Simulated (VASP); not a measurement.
Here is the system:

```yaml
crystal:
  lattice:
    - [2.69296, 0.00000, 0.00000]
    - [0.00000, 2.69296, 0.00000]
    - [0.00000, 0.00000, 3.71525]
  atoms:
    - { symbol: Co, position: [0.00000, 0.00000, 0.00000], spin: 1.9 }
    - { symbol: Pt, position: [0.50000, 0.50000, 0.50000], spin: 0.4 }
```

Computed with PBE GGA, VASP's PBE PAW potentials (set 64) (plane waves; VASP 6.6.1). Numerical set-up: 480 eV cut-off, 12×12×10 Γ-centred mesh, first-order Methfessel-Paxton smearing of 0.10 eV, potentials Co Pt.

Each relaxation starts from this cell; other phases were not tried.

### Question
The cell is relaxed at 5 GPa. What happens?

### Answer
The volume per atom goes from 13.47 to 13.19 Å³ (-2.1 %), and the cell becomes a = 2.6784 Å, b = 2.6784 Å, c = 3.6787 Å, α = 90.00°, β = 90.00°, γ = 90.00°, space group P4/mmm.

### Question
The cell is relaxed at 10 GPa. What happens?

### Answer
The volume per atom goes from 13.47 to 12.94 Å³ (-3.9 %), and the cell becomes a = b = 2.6619 Å, c = 3.6525 Å, α = β = γ = 90.00°, space group P4/mmm.

Failed runs are left out, and for metals the shear rows, which the mesh's noise covers.

The compound is CoPt in the L1_0 structure. The spin order is the one that the start imposed; others were not tried in this run.
